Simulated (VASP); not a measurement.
VASP runs on ZnNi (space group Pm-3m) share one base input (PBE GGA, plane waves, VASP's PBE PAW potentials (set 64)) and change the settings named in each case.

### INCAR
```
! general
SYSTEM  = ZnNi
PREC    = Accurate
ENCUT   = 400   ! plane-wave cut-off (eV)
LREAL   = .False.   ! projection in real space or not
LASPH   = .True.   ! aspherical one-centre terms

! electronic loop
EDIFF   = 1E-6   ! SCF stop (eV)
NELM    = 100   ! most electronic steps
ALGO    = Normal
LMAXMIX = 4

! smearing
ISMEAR  = 1
SIGMA   = 0.1   ! width (eV)

! functional
GGA     = PE

! ions
ISIF    = 2   ! forces and stress, cell fixed

! output
LWAVE   = .False.
LCHARG  = .False.
```

### POSCAR
```
ZnNi
1
    2.8891300000     0.0000000000     0.0000000000
    0.0000000000     2.8891300000     0.0000000000
    0.0000000000     0.0000000000     2.8891300000
Zn Ni
1 1
Direct
  0.5000000000   0.5000000000   0.5000000000
  0.0000000000   0.0000000000   0.0000000000
```

KPOINTS:
```
Automatic
0
Gamma
  11 11 11
```

POTCAR, in this order: Zn Ni (PBE.64 set). Program: vasp_std.

| change | E(σ→0) (eV/atom) | pressure (GPa) | plane waves |
|---|---|---|---|
| base run | -3.5279 | 0.12 | 461 |
| PREC = Low | [?] | [?] | 461 |
| PREC = Normal | -3.5282 | 0.12 | 461 |
| PREC = Single | [?] | [?] | 461 |
| ADDGRID = .TRUE. | -3.5279 | 0.12 | 461 |
| LASPH = .FALSE. | -3.5276 | 0.13 | 461 |
| LREAL = Auto | -3.5281 | 0.14 | 461 |

Q: Some entries are withheld; supply them.

A: 
- PREC = Low, E(σ→0) (eV/atom): -3.5368
- PREC = Low, pressure (GPa): 0.88
- PREC = Single, E(σ→0) (eV/atom): -3.5280
- PREC = Single, pressure (GPa): 0.47

Left out are runs that ran out of time, are held back, or changed the cell or the kind of run, fixed moments of cells without a moment, rows past the twelfth, gaps on odd meshes, pressures of charged cells and columns that move by less than the noise.

The structure comes from a computed database's ZnNi entry (Pm-3m); how it stands against other phases isn't given here. The cell was not relaxed at this level. The run is not spin-polarised, so no magnetic state was tried.
